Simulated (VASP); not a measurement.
VASP runs on Tm$_{2}$CN$_{2}$O$_{2}$ (space group P-3m1) share one base input (PBEsol GGA, plane waves, VASP's PBE PAW potentials (set 64)) and change the settings named in each case.

POSCAR:
```
Tm2C(NO)2
1
    3.6641000000     0.0000000000     0.0000000000
   -1.8320500000     3.1732040000     0.0000000000
    0.0000000000     0.0000000000     8.1348000000
Tm C N O
2 1 2 2
Direct
  0.3333330000   0.6666670000   0.8241900000
  0.6666670000   0.3333330000   0.1758100000
  0.0000000000   0.0000000000   0.5000000000
  0.0000000000   0.0000000000   0.6519000000
  0.0000000000   0.0000000000   0.3481000000
  0.6666670000   0.3333330000   0.8973700000
  0.3333330000   0.6666670000   0.1026300000
```

File KPOINTS:
```
Automatic mesh
0
Gamma
6 6 3
0 0 0
```

INCAR:
```
NELM=100   ! most electronic steps
ENCUT=400
GGA=PS   ! PBEsol
LWAVE=F
SYSTEM=Tm2C(NO)2
ISMEAR=-1
LORBIT=11   ! lm-projected
LMAXMIX=6
PREC=Accurate
SIGMA=0.02   ! width (eV)
LREAL=F   ! projection in real space or not
EDIFF=1E-6   ! SCF stop (eV)
ALGO=Normal
ISIF=2   ! forces and stress, cell fixed
LCHARG=F
LASPH=T   ! aspherical one-centre terms
ISPIN=2   ! spin-polarised
```

POTCAR, in this order: Tm C N O (PBE.64 set). Program: vasp_std. Both Tm atoms start with parallel moments of 2 μB (ferromagnetic), the other atoms with none.

| change | E(σ→0) (eV/atom) | pressure (GPa) | largest force (eV/Å) | −TS (eV) |
|---|---|---|---|---|
| base run | -8.4926 | -6.82 | 0.212 | -0.0178 |
| GGA_COMPAT = .FALSE., ISPIN removed, LNONCOLLINEAR = .TRUE., LSORBIT = .TRUE., same starting moments, set along z, program vasp_ncl | -8.8491 | ___ | ___ | ___ |
| KPOINTS 3×3×1 Γ-centred mesh (not converged) | -8.4769 | -16.79 | 0.675 | -0.0204 |
| LDAU = .TRUE., LDAUJ = 0 0 0 0, LDAUL = 3 -1 -1 -1, LDAUTYPE = 2, LDAUU = 6.0 0 0 0 (not converged) | -8.4190 | -7.77 | 0.286 | 0.0000 |

**Question.** Complete the blanks.

**Answer.** 
- GGA_COMPAT = .FALSE., ISPIN removed, LNONCOLLINEAR = .TRUE., LSORBIT = .TRUE., same starting moments, set along z, program vasp_ncl, pressure (GPa): -6.40
- GGA_COMPAT = .FALSE., ISPIN removed, LNONCOLLINEAR = .TRUE., LSORBIT = .TRUE., same starting moments, set along z, program vasp_ncl, largest force (eV/Å): 0.157
- GGA_COMPAT = .FALSE., ISPIN removed, LNONCOLLINEAR = .TRUE., LSORBIT = .TRUE., same starting moments, set along z, program vasp_ncl, −TS (eV): -0.0220

Energies of different potentials or functionals have different zeros.  Without a U, PBEsol leaves part-filled Tm 4f bands at the Fermi level, hence the nonzero −TS; this is a failing of the functional for localised 4f electrons. Forces and pressures of rows marked not converged may be unreliable. At 400 eV the pressure can carry a Pulay error.

Left out are runs that ran out of time, are held back, or changed the cell or the kind of run, fixed moments of cells without a moment, rows past the twelfth, gaps on odd meshes, pressures of charged cells and columns that move by less than the noise.

The structure comes from a computed database's Tm2CN2O2 entry; how it stands against other phases isn't given here. The cell was not relaxed at this level, forces remain on its atoms.
